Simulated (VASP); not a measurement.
An input for Quantum ESPRESSO's pw.x (written as the equivalent of a VASP run, and not itself run):

```
&CONTROL
  calculation = 'scf'
  pseudo_dir = './pseudo'
  outdir = './out'
  tprnfor = .true.
  tstress = .true.
/
&SYSTEM
  ibrav = 0
  nat = 1
  ntyp = 1
  ecutwfc = 84
  occupations = 'smearing'
  smearing = 'methfessel-paxton'
  degauss = 0.00735
  input_dft = 'pbe'
/
&ELECTRONS
  conv_thr = 7.3e-09
  electron_maxstep = 100
/
ATOMIC_SPECIES
  V 50.941 V.upf
CELL_PARAMETERS angstrom
    -1.4715580    1.4939675    1.4939675
     1.4715580   -1.4939675    1.4939675
     1.4715580    1.4939675   -1.4939675
ATOMIC_POSITIONS crystal
  V    0.0000000  0.0000000  0.0000000
K_POINTS automatic
  16 16 16 0 0 0
```

Task: Write the VASP files for the same calculation (PBE).

Result: This is not unique; one that fits is 
POSCAR:
```
V
1
   -1.4715579566     1.4939674686     1.4939674686
    1.4715579566    -1.4939674686     1.4939674686
    1.4715579566     1.4939674686    -1.4939674686
V
1
Direct
  0.0000000000   0.0000000000   0.0000000000
```

**INCAR**
```
SYSTEM=V
PREC=Accurate; ENCUT=480; LREAL=.FALSE.
LASPH=.TRUE.
EDIFF=1E-7; NELM=100; ALGO=Normal
LMAXMIX=4
ISMEAR=1; SIGMA=0.1
GGA=PE
ISIF=2
LWAVE=.FALSE.; LCHARG=.FALSE.
```

**KPOINTS**
```
kpoints
0
Gamma
 16 16 16
0 0 0
```

POTCAR, in this order: V_sv (PBE.64 set). Program: vasp_std.

What does not carry over: the potentials are each code's own (VASP's PAW set, PseudoDojo norm-conserving files in pw.x), so ENCUT and ecutwfc are chosen apart and not converted; conv_thr bounds pw.x's estimated SCF error, while EDIFF bounds the energy change between steps.

The compound is V in the bcc structure. This cell was strained or had an atom moved on purpose.
